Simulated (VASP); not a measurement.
Calculation: HSE06 screened hybrid, VASP's PBE PAW potentials (set 64) (plane waves; VASP).

VASP ran on this input.

### INCAR
```
SYSTEM = Cd32Te31
PREC = Normal
ENCUT = 400
EDIFF = 1E-5
NELM = 50
ALGO = Normal
LREAL = Auto
LASPH = .TRUE.
ISMEAR = 0
SIGMA = 0.05
GGA = PE
LMAXMIX = 4
LWAVE = .FALSE.
LCHARG = .FALSE.
NELMIN = 4
ISYM = 0
HFSCREEN = 0.2
AEXX = 0.25
LHFCALC = .TRUE.
PRECFOCK = Fast
ISIF = 0
```

**POSCAR**
```
Cd32Te31
13.2498870
  1.0000000271   0.0000000000   0.0000000000
  0.0000000000   1.0000000271   0.0000000000
  0.0000000000   0.0000000000   1.0000000271
Cd Te
32 31
Direct
  0.4995925327   0.9986960777   0.9986550295
  0.7502898418   0.2497431860   0.9960051997
  0.7509554452   0.9956005520   0.2497292419
  0.0007438871   0.9996381480   0.9991437524
  0.2486611600   0.2502250612   0.9988877814
  0.4996682105   0.5004551998   0.9949895668
  0.7500161455   0.7512503383   0.9991941975
  0.2488578695   0.9989909887   0.2502597448
  0.4699145606   0.2203678485   0.2197009456
  0.7805629644   0.5298840314   0.2199574789
  0.4997901530   0.9954800231   0.5003482949
  0.7800529745   0.2197465519   0.5300011248
  0.7503851387   0.9992479539   0.7515194918
  0.0013849976   0.5005888291   0.9989004264
  0.2490887397   0.7507001977   0.9996563243
  0.0049815554   0.2492124205   0.2497825876
  0.2450249647   0.5007196171   0.2496071538
  0.4997660497   0.7549139130   0.2492125133
  0.0012293573   0.9984057312   0.5007498197
  0.2448337873   0.2491432191   0.5005468024
  0.4696198834   0.5294814683   0.5301436737
  0.7501875353   0.7548327308   0.5003677830
  0.2496517175   0.9997011946   0.7507342458
  0.4998723461   0.2497210589   0.7552219061
  0.7508512643   0.5006669476   0.7550949515
  0.0010214833   0.7516964699   0.2503379630
  0.0049539345   0.5004841423   0.5003222312
  0.2493445667   0.7508237219   0.5002692828
  0.0008978702   0.2505989293   0.7512843212
  0.2492054547   0.5006873585   0.7510619519
  0.4998569286   0.7511669041   0.7507670243
  0.0005617218   0.7509550160   0.7506878227
  0.6289271898   0.1225181354   0.1227689412
  0.8778829042   0.3708681646   0.1228201133
  0.8777855014   0.1224736133   0.3712253052
  0.1258326960   0.1241689569   0.1242074290
  0.3726111572   0.3794127873   0.1225262563
  0.6211726230   0.6268897255   0.1228188718
  0.8759822876   0.8746756105   0.1241507551
  0.3730134691   0.1230508970   0.3790463016
  0.8773032276   0.6274212093   0.3791008379
  0.6211284012   0.1227441558   0.6275153910
  0.8770576135   0.3792804447   0.6268359525
  0.8757437619   0.1247914332   0.8745812927
  0.1238870086   0.6262204879   0.1246416963
  0.3739908222   0.8758331923   0.1243233432
  0.1250941402   0.3749874851   0.3749553130
  0.3730832026   0.6272320954   0.3709977097
  0.6250884294   0.8752256438   0.3747948630
  0.1238148198   0.1242650895   0.6262265347
  0.3723914308   0.3705933588   0.6276616390
  0.6288777690   0.6267902844   0.6270639828
  0.8753412854   0.8757375680   0.6260392341
  0.3741615263   0.1245961232   0.8760865555
  0.6253226466   0.3751363549   0.8751242534
  0.8759111603   0.6261786262   0.8760457416
  0.1252036088   0.8750392124   0.3754643911
  0.1256663894   0.6260264717   0.6258711827
  0.3741911788   0.8745172379   0.6257823890
  0.1251192531   0.3756575481   0.8749540670
  0.3742421862   0.6262462500   0.8744331649
  0.6250680511   0.8750247534   0.8749164802
  0.1251412177   0.8751922531   0.8749873768
```

File KPOINTS:
```
Automatic mesh
0
Gamma
1 1 1
0 0 0
```

POTCAR, in this order: Cd Te (PBE.64 set). Program: vasp_gam. Read from the step before: WAVECAR.

Output

File OSZICAR:
```
       N       E                     dE             d eps       ncg     rms          rms(c)
DAV:   1    -0.185503297792E+03   -0.18550E+03   -0.38464E+01   684   0.111E+01    0.524E+01
DAV:   2    -0.185767205785E+03   -0.26391E+00   -0.18916E+00   720   0.344E+00    0.345E+01
DAV:   3    -0.185735888825E+03    0.31317E-01   -0.15504E-01   783   0.991E-01    0.219E+01
DAV:   4    -0.185725739310E+03    0.10150E-01   -0.14724E-02   738   0.268E-01    0.133E+01
DAV:   5    -0.185722998563E+03    0.27407E-02   -0.37836E-03   711   0.103E-01    0.802E+00
DAV:   6    -0.185722364951E+03    0.63361E-03   -0.90125E-04   729   0.503E-02    0.483E+00
DAV:   7    -0.185722186833E+03    0.17812E-03   -0.13843E-04   747   0.236E-02    0.289E+00
DAV:   8    -0.185722148198E+03    0.38635E-04   -0.39465E-05   558   0.132E-02    0.172E+00
DAV:   9    -0.185722154269E+03   -0.60715E-05   -0.17132E-05   459   0.834E-03
   1 F= -.18572215E+03 E0= -.18572215E+03  d E =-.333628E-11
```

**OUTCAR**
```
------------------------ aborting loop because EDIFF is reached ----------------------------------------
  volume of cell :     2326.14
      direct lattice vectors                 reciprocal lattice vectors
    13.249887359  0.000000000  0.000000000     0.075472340  0.000000000  0.000000000
     0.000000000 13.249887359  0.000000000     0.000000000  0.075472340  0.000000000
     0.000000000  0.000000000 13.249887359     0.000000000  0.000000000  0.075472340
  FREE ENERGIE OF THE ION-ELECTRON SYSTEM (eV)
  ---------------------------------------------------
  free  energy   TOTEN  =      -185.7221542691 eV

  energy  without entropy=     -185.7221542690  energy(sigma->0) =     -185.72215427

  exchange ACFDT corr.  =         0.00000000  see jH, gK, PRB 81, 115126
```
(Selected blocks of OUTCAR.)

The supercell is sampled at Γ alone, which is coarse: total energies, pressure and levels can be off, energies of defects by several tenths of an eV.

The cell is a supercell with a defect, built from CdTe (zinc blende): vac_Te. The cell's shape comes from a PBE relaxation. The four Cd atoms around the vacancy sit well outward of their lattice sites, as is typical of the doubly positive vacancy, though this cell is neutral. The energy belongs to this fixed geometry, which may not be the neutral vacancy's lowest. The run is not spin-polarised, so no state with unpaired spins was tried.
